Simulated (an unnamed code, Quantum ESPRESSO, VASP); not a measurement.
**ScCl₃ (R-3, 8 atoms in the cell) computed with different codes at matched settings**

Self-consistent single point.

```
CELL_PARAMETERS angstrom
      3.20436     1.85004     6.08369
     -3.20436     1.85004     6.08369
      0.00000    -3.70008     6.08369
ATOMIC_POSITIONS crystal
  Sc 0.33332 0.33332 0.33332
  Sc 0.66668 0.66668 0.66668
  Cl 0.71815 0.43702 0.07745
  Cl 0.28185 0.56298 0.92255
  Cl 0.07745 0.71815 0.43702
  Cl 0.92255 0.28185 0.56298
  Cl 0.43702 0.07745 0.71815
  Cl 0.56298 0.92255 0.28185
```

Shared settings, as the unnamed code writes them: kpoints.mp_grid.grid = 4 4 4; scf.occupations.method = fermi_dirac; scf.occupations.width = 0.02 eV. Potentials and cutoffs stand in the table.

```json
[
 {"code": "unnamed code", "model": "PBEsol+U, PAW files made with PBE", "pressure (GPa)": "1.74", "largest force (eV/Å)": "0.221", "gap on the mesh (eV)": "4.665", "cutoff": "default"},
 {"code": "Quantum ESPRESSO", "model": "PBEsol+U, PseudoDojo standard norm-conserving (PBESOL) pseudopotentials", "pressure (GPa)": "1.60", "largest force (eV/Å)": "0.198", "gap on the mesh (eV)": "4.692", "cutoff": "80 Ry"},
 {"code": "VASP", "model": "PBEsol+U, VASP's PBE PAW potentials (set 64)", "pressure (GPa)": "1.42", "largest force (eV/Å)": "0.298", "gap on the mesh (eV)": "4.576", "cutoff": "300 eV"}
]
```

Hubbard term: [{species: Sc, l: d, u_eff: 5.0}] eV.

Gaps are read on the mesh.

On the unnamed code's run: spin polarisation is off. The U value is a test value.

The spread over the programs that give each value: pressure within 0.32 GPa; largest force within 0.100 eV/Å; gap on the mesh within 0.116 eV.

The unnamed code's pressure is given at a fixed set of plane waves, as the other plane-wave codes print theirs. The U acts on orthogonalised atomic orbitals in the unnamed code and Quantum ESPRESSO, but within the PAW spheres in VASP, which can move gaps, forces and pressures.

VASP's run is marked for a possible Pulay error in its stress at this cutoff; no cutoff test was made.

The starting cell comes from a database of computed structures (which also holds hypothetical and non-ambient phases and stackings), without a prior relaxation at this level.

Left out of this page: SIESTA (not drawn, or without a comparable value).

Keys are those of the unnamed code.
